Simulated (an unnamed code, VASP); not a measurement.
## Ca4Al2Si5N4O11 (oxynitride glass) in two plane-wave programs

Wanted: the spread between two codes on one cell, functional and k mesh. Of the first pair: The structure shown is the start of the unnamed-code relaxation below; VASP solves that cell, so the two are compared at the walk's first step.

Program: the unnamed code. Level of theory: plane waves, with VASP 6.6.1 beside it; PBE. Results are calculated unless marked as measured.

## (1) The starting structure

The cell holds 26 atoms: 5 Si, 2 Al, 4 Ca, 11 O and 4 N. Cell: a = 7.040 Å, b = 7.040 Å, c = 7.040 Å, α = 90.0°, β = 90.0°, γ = 90.0°. As first built, before any earlier steps moved the atoms or strained the cell (in the runner's words): kind oxynitride glass; units_of_the_quenched_model {'SiO2': 2, 'Si3N4': 1, 'Al2O3': 1, 'CaO': 4}; melt_K 4000; rate_K_ps 100; atoms 26.

As a file:

```
Si Al Ca O N
1.0
     7.04030    0.00000    0.00000
     0.00000    7.04030    0.00000
     0.00000    0.00000    7.04030
Si Al Ca O N
5 2 4 11 4
Cartesian
  6.3624 0.2775 3.3298
  1.8833 5.0857 6.0179
  1.1277 2.4450 2.2113
  2.3021 0.5029 4.0684
  3.4258 3.3701 3.9786
  5.9199 4.4956 2.0419
  1.6171 5.3392 2.2872
  3.7118 7.0114 0.7894
  0.4310 1.5774 6.1077
  5.6895 4.9885 5.3352
  3.6543 3.2600 0.7257
  3.2501 4.1759 5.4144
  2.7346 6.5328 2.9093
  6.9226 3.1573 1.5516
  2.0215 5.1823 0.5793
  5.3312 0.8333 2.2550
  0.7120 4.0805 5.6768
  5.8326 0.1858 4.8648
  1.9784 1.7196 1.0026
  3.2625 1.8011 4.3218
  5.0664 5.0079 0.6358
  4.8120 3.8671 3.3357
  6.9539 5.7687 2.8073
  2.1997 3.6656 2.8433
  0.7928 1.2952 3.4421
  1.9809 6.6540 5.4497
```

## (2) the unnamed code: relaxation, PBE

The unnamed code runs on its default PAW (the set named soft_2) files.

The two programs are compared at the cell with which this relaxation starts, whose forces are those of its first step.

input.yaml reads:

```yaml
crystal:
  lattice:
    - [7.04030234, 0.0, 0.0]
    - [0.0, 7.04030234, 0.0]
    - [0.0, 0.0, 7.04030234]
  atoms:
    - { symbol: Si, position: [0.903716, 0.039415, 0.472957] }
    - { symbol: Si, position: [0.2675, 0.722371, 0.854785] }
    - { symbol: Si, position: [0.160171, 0.347281, 0.314095] }
    - { symbol: Si, position: [0.326989, 0.071435, 0.577879] }
    - { symbol: Si, position: [0.486595, 0.478692, 0.565119] }
    - { symbol: Al, position: [0.840857, 0.638557, 0.290034] }
    - { symbol: Al, position: [0.229693, 0.758383, 0.324871] }
    - { symbol: Ca, position: [0.527226, 0.995897, 0.112122] }
    - { symbol: Ca, position: [0.061217, 0.224047, 0.867529] }
    - { symbol: Ca, position: [0.808128, 0.708562, 0.757807] }
    - { symbol: Ca, position: [0.519049, 0.463045, 0.103084] }
    - { symbol: O, position: [0.461646, 0.59314, 0.769058] }
    - { symbol: O, position: [0.388426, 0.927908, 0.413228] }
    - { symbol: O, position: [0.983285, 0.448455, 0.220383] }
    - { symbol: O, position: [0.287128, 0.736087, 0.08229] }
    - { symbol: O, position: [0.757234, 0.118361, 0.320294] }
    - { symbol: O, position: [0.101134, 0.579591, 0.806335] }
    - { symbol: O, position: [0.828459, 0.026392, 0.691] }
    - { symbol: O, position: [0.281005, 0.244244, 0.142413] }
    - { symbol: O, position: [0.463407, 0.255833, 0.613864] }
    - { symbol: O, position: [0.719633, 0.711322, 0.090308] }
    - { symbol: O, position: [0.683499, 0.549284, 0.473796] }
    - { symbol: "N", position: [0.987723, 0.819381, 0.398742] }
    - { symbol: "N", position: [0.312442, 0.520659, 0.403857] }
    - { symbol: "N", position: [0.112608, 0.183969, 0.488918] }
    - { symbol: "N", position: [0.281364, 0.945123, 0.774071] }
  symmetry: { detect: false }
kpoints:
  mp_grid: { grid: [2, 2, 2] }
scf:
  occupations: { method: fermi_dirac, width: 0.05 }
hamiltonian:
  xc: pbe
output:
  forces: true
  stress: true
relax:
  f_tol: 0.04
  max_steps: 160
  escape_saddle: false
  cell: { stress_tol: 0.4, fix: [] }
```

On the command line:

```
dft run input.yaml --threads 4 --pin off --max-ram 10240MiB --backend cpu --events-out ev --progress --plain --runs-dir out
```

Numbers of over 12 decimals in the logs are rounded to 6 here.

The program printed:

```text
Engine: dft, x86_64-unknown-linux-gnu
Pseudopotentials: kind: paw
Pseudopotential: Si, paw, valence charge 4, recommended cutoff 420 eV (normal), Si.paw
Pseudopotential: Al, paw, valence charge 3, recommended cutoff 420 eV (normal), Al.paw
Pseudopotential: Ca, paw, valence charge 10, recommended cutoff 420 eV (normal), Ca.paw
Pseudopotential: O, paw, valence charge 6, recommended cutoff 420 eV (normal), O.paw
Pseudopotential: N, paw, valence charge 5, recommended cutoff 420 eV (normal), N.paw
Functional definition: PBE
  parameter kappa = 0.804
  parameter beta = 0.066725
  exchange = pbe_x(kappa = kappa, mu = beta*pi^2/3)
  correlation = pbe_c(beta = beta)
Crystal: 26 atoms, lattice volume = 348.959 Å³
Basis set: ecut = 420 eV, 6859 PW (Γ), exchange–correlation on 96×96×96 points (8 copies of the dense FFT grid, shifted against one another)
Bands: 102, of which v1, the nominal top of the filled ones, is band 76 counted from 1 (75 counted from 0)
Symmetry: 1 space group operations
k-points: 8
Non-local potential: Si, projectors of the file, l = 0: 2, l = 1: 2, l = 2: 2
Non-local potential: Al, projectors of the file, l = 0: 2, l = 1: 2, l = 2: 1
Non-local potential: Ca, projectors of the file, l = 0: 3, l = 1: 2, l = 2: 2
Non-local potential: O, projectors of the file, l = 0: 2, l = 1: 2, l = 2: 1
Non-local potential: N, projectors of the file, l = 0: 2, l = 1: 2, l = 2: 1
PAW form: soft (Blöchl's): semilocal exchange-correlation on the pseudo side does not see the compensation charge
PAW one-centre angular grid: Si, 110 points (default); XC on 64 Gauss nodes
PAW one-centre angular grid: Al, 110 points (default); XC on 64 Gauss nodes
PAW one-centre angular grid: Ca, 110 points (default); XC on 64 Gauss nodes
PAW one-centre angular grid: O, 110 points (default); XC on 64 Gauss nodes
PAW one-centre angular grid: N, 110 points (default); XC on 64 Gauss nodes
Initial density: superposition of atomic densities (neutral atoms: chi_scale 0, normalization atom), corrected by the library's trained network
Initial wavefunctions: pseudopotential atomic-orbital guess
Functional: x = pbe(κ = 0.804, μ = 0.219515), c = pbe(β = 0.066725)
SCF iter   1: F=—  HF=-19332.097571 eV  |F-HF|=—  |Δ(HF+E_count)|=         —  Δρ=2.77e-3  dr2=3.21e-2  ethr=1.77e-3  ⟨swp⟩=7.6  Hψ=4107  notcnv=0  defer=113
preconditioner: auto → Resta (q_TF=auto, 2.375 Å⁻¹)  ε∞=3.5  [insulator: Δε(μ)=1.916 eV  Ē_g=14.999 eV  σ=0.050 eV  W_gap=1.00  n_scr=80 (ndim 8)  ℏωp=23.9 eV  f_vac=0.081  D(μ)=0.00/eV (n_scr^D=0)  ε∞_Penn≈3.5]
SCF iter   2: F=—  HF=-19332.096402 eV  |F-HF|=—  |Δ(HF+E_count)|=   1.17e-3  Δρ=1.32e-3  dr2=4.96e-3  ethr=2.11e-5  ⟨swp⟩=2.0  Hψ=1494  notcnv=0  defer=134
SCF iter   3: F=—  HF=-19332.097772 eV  |F-HF|=—  |Δ(HF+E_count)|=   1.37e-3  Δρ=5.93e-4  dr2=1.59e-3  ethr=3.26e-6  ⟨swp⟩=2.0  Hψ=1024  notcnv=0  defer=134
SCF iter   4: F=—  HF=-19332.098712 eV  |F-HF|=—  |Δ(HF+E_count)|=   9.40e-4  Δρ=2.50e-4  dr2=2.48e-4  ethr=1.04e-6  ⟨swp⟩=2.0  Hψ=1094  notcnv=0  defer=134
SCF iter   5: F=—  HF=-19332.098839 eV  |F-HF|=—  |Δ(HF+E_count)|=   1.27e-4  Δρ=1.08e-4  dr2=5.27e-5  ethr=1.63e-7  ⟨swp⟩=2.0  Hψ=1092  notcnv=0  defer=134
SCF iter   6: F=—  HF=-19332.099493 eV  |F-HF|=—  |Δ(HF+E_count)|=   6.54e-4  Δρ=6.23e-5  dr2=1.48e-5  ethr=3.47e-8  ⟨swp⟩=2.0  Hψ=1236  notcnv=0  defer=134
SCF iter   7: F=—  HF=-19332.099503 eV  |F-HF|=—  |Δ(HF+E_count)|=   9.24e-6  Δρ=1.94e-5  dr2=1.74e-6  ethr=9.73e-9  ⟨swp⟩=2.0  Hψ=1211  notcnv=0  defer=134
SCF iter   8: F=—  HF=-19332.099504 eV  |F-HF|=—  |Δ(HF+E_count)|=   1.60e-6  Δρ=9.96e-6  dr2=4.33e-7  ethr=1.14e-9  ⟨swp⟩=2.0  Hψ=1236  notcnv=0  defer=134
SCF iter   9: F=-19332.099504 eV  HF=-19332.099504 eV  |F-HF|=3.50e-8  |Δ(HF+E_count)|=   2.28e-7  Δρ=5.19e-6  dr2=8.50e-8  ethr=6.58e-11  ⟨swp⟩=3.0  Hψ=3268  notcnv=0
SCF 1 converged in 9 iterations: F = -19332.099504 eV  dr2 = 8.50e-8
  greatest PAW one-centre occupation: 0.995 electrons in one spin orbital (limit 2), on the Ca atom at site 9 (counted from 0), in its partial waves of l = 0
relax step   1: F+E_penalty+E_count = -19332.09950433 eV  Δ(F+E_penalty+E_count) = +0.000e0 eV  max|allowed force component| = 1.965e0 eV/Å  Δτ_max = 0.0000 Å  P = +3.390 GPa  Ω = 348.959 Å³  (9 SCF iters, dr2 threshold 1.00e-7 eV, accepted)
[...]
relax step   9: F+E_penalty+E_count = -19333.50136259 eV  Δ(F+E_penalty+E_count) = -9.614e-4 eV  max|allowed force component| = 2.372e-2 eV/Å  Δτ_max = 0.0121 Å  P = -0.004 GPa  Ω = 350.022 Å³  energy of the carried Pulay correction = -3.108e-3 eV  (6 SCF iters, dr2 threshold 4.22e-7 eV, accepted)
[...]
relax step  10: F+E_penalty+E_count = -19333.52660719 eV  Δ(F+E_penalty+E_count) = -2.524e-2 eV  max|allowed force component| = 2.356e-2 eV/Å  Δτ_max = 0.0000 Å  P = +0.100 GPa  Ω = 350.022 Å³  stress off target by 3.32e-1 GPa  SCF on the basis re-selected at this cell (its energy is not comparable with the rows above)  (5 SCF iters)
basis re-selected at this cell: Δ(F+E_penalty+E_count) = -2.524e-2 eV, ΔP = +0.104 GPa vs the last step (what re-selecting the basis moved, of the pressure what is left beyond the Pulay correction that the steps carried, after the strain that the cell walked since its last selection, with what the two solves' SCF thresholds leave and, on support functions, any second-order correction that the steps lacked; it is no measure of the basis error at this ecutwfc). The dense FFT grid was sized anew with the basis: this SCF ran on 50×48×48 points, the steps before it on 48×48×48, so part of this shift can come from that change (see relax.cell in the input reference). [rest of the remark cut]
SCF converged after 5 iterations
Free energy (F): -19333.526607 eV
Harris-Foulkes:  -19333.526607 eV  (|F-HF|=1.80e-8)
Internal energy: -19333.526607 eV  (E = F + TS)
E sigma→0 (E₀):  -19333.526607 eV
Fermi energy:    7.197604 eV
--- Per-component energies (eV) ---
  E_band       = -737.950161
  E_kinetic    = 3879.042989
  E_local      = -9109.368091  (includes V_loc(G=0)·N_el)
  E_nonlocal   = 1103.342914
  E_hartree    = 3244.525364
  E_xc         = -1976.877944
  E_vxc        = -2344.725747  (∫ρ·V_xc dr)
  E_paw        = -9187.208859  (= ΣΔE_a)
  E_vpaw       = -755.321230  (= ΣTr[D̂ρ^β])
  E_aug_tail   = 0.027850  (compensation charges beyond the density's cutoff)
  E_ewald      = -7287.010831
  E_smearing   = -0.000000  (= −TS)
  E_closure    = -0.000000  (closes the sum)
  Σ components = -19333.526607   (vs F -19333.526607, Δ=0.00e0)
--- Forces (eV/Å), atoms counted from 1 ---
  atom   1  Si     0.02171652     0.00452526     0.00688808
  atom   2  Si     0.00324528    -0.02054414    -0.00193134
  atom   3  Si     0.01248746     0.00653654     0.00037009
  atom   4  Si     0.01422895     0.01757960    -0.00640450
  atom   5  Si    -0.00476882    -0.00129892    -0.01058188
  atom   6  Al    -0.01172711    -0.00027122     0.01561129
  atom   7  Al     0.00702834    -0.00370986     0.00139409
  atom   8  Ca    -0.00976318    -0.00139890     0.00002395
  atom   9  Ca    -0.00033284     0.00465013     0.00453321
  atom  10  Ca    -0.01215505    -0.02355600     0.00601486
  atom  11  Ca     0.01380178     0.00586075    -0.00618317
  atom  12  O     -0.00341083     0.00867418     0.01002746
  atom  13  O     -0.00198849    -0.00169596    -0.00217656
  atom  14  O      0.00392973    -0.00198595    -0.00471772
  atom  15  O     -0.00521443     0.00594321    -0.00428932
  atom  16  O     -0.00135380    -0.00348344    -0.00029368
  atom  17  O      0.00701510     0.01329320    -0.00130126
  atom  18  O      0.00449450    -0.00103238    -0.00421934
  atom  19  O     -0.00408297    -0.00266721    -0.00076162
  atom  20  O     -0.00427956    -0.00593242     0.00035439
  atom  21  O      0.00167685     0.01215030    -0.01706151
  atom  22  O      0.00629859     0.00373757    -0.00284372
  atom  23  N     -0.00118264    -0.00739388    -0.00111847
  atom  24  N      0.00213760    -0.00052520     0.00785921
  atom  25  N     -0.02256507     0.00407629     0.00230515
  atom  26  N     -0.01522409    -0.01154125     0.00845408
  max |Σ_I F_I| component: 4.82e-5 eV/Å
--- Stress (GPa, compression-positive) ---
        0.268936      -0.049636       0.094374
       -0.049630       0.090092      -0.149687
        0.094365      -0.149682      -0.057775
  P = ⅓ Tr σ = 0.1004 GPa (1.004 kbar)
--- Relaxed structure (9 steps of the walk, 9 accepted, 1 SCFs on fresh bases) ---
  F+E_penalty+E_count = -19333.52660719 eV   max|allowed force component| = 2.356e-2 eV/Å   (the final SCF, on the basis selected at the relaxed cell)
  cell:  # Å, volume = 350.0220 Å³
    - [7.229264, -0.00456602, 0.105331]
    - [-0.00456602, 7.040336, -0.176492]
    - [0.105331, -0.176492, 6.883099]
  atoms:
    - { symbol: Si, position: [0.909842, 0.039369, 0.470121] }
    - { symbol: Si, position: [0.253760, 0.739236, 0.849685] }
    - { symbol: Si, position: [0.174009, 0.332817, 0.308117] }
    - { symbol: Si, position: [0.312972, 0.074349, 0.586855] }
    - { symbol: Si, position: [0.479799, 0.478681, 0.558444] }
    - { symbol: Al, position: [0.843582, 0.621523, 0.287064] }
    - { symbol: Al, position: [0.224158, 0.752628, 0.336527] }
    - { symbol: Ca, position: [0.547726, 0.979546, 0.135733] }
    - { symbol: Ca, position: [0.048362, 0.244557, 0.882433] }
    - { symbol: Ca, position: [0.825233, 0.731698, 0.747324] }
    - { symbol: Ca, position: [0.488733, 0.477217, 0.066213] }
    - { symbol: O, position: [0.454134, 0.620023, 0.762313] }
    - { symbol: O, position: [0.396715, 0.922305, 0.417777] }
    - { symbol: O, position: [0.996237, 0.430638, 0.207943] }
    - { symbol: O, position: [0.302468, 0.743854, 0.084836] }
    - { symbol: O, position: [0.774537, 0.106647, 0.302542] }
    - { symbol: O, position: [0.089248, 0.585721, 0.812674] }
    - { symbol: O, position: [0.831663, 0.048716, 0.702193] }
    - { symbol: O, position: [0.294466, 0.229600, 0.123658] }
    - { symbol: O, position: [0.456047, 0.259724, 0.635903] }
    - { symbol: O, position: [0.717844, 0.684691, 0.084146] }
    - { symbol: O, position: [0.688643, 0.534933, 0.481529] }
    - { symbol: N, position: [0.984225, 0.804916, 0.412941] }
    - { symbol: N, position: [0.318181, 0.515558, 0.392001] }
    - { symbol: N, position: [0.116744, 0.182808, 0.491196] }
    - { symbol: N, position: [0.250804, 0.965680, 0.788673] }
```

Run time: 95 s. Hardware: 4 threads of Intel Xeon at 2.30GHz, shared host; peak memory 1.2 GiB.

(Part 1 of 3 ends here.)

[Lines on the potential files, build, host, timing and source positions are cut from VASP's logs without a mark.]

[Logs are printed without paths, hosts, clocks, repeated set-up lines and the standing remarks that a program may print on its own settings, such as how far it seeks lower states.]

[Hosts, paths, dates, database ids (printed as entryN), source tags and the programs' standing remarks are cut or masked in the printed files.]

[VASP runs that did not converge can be left out without a line of their own.]
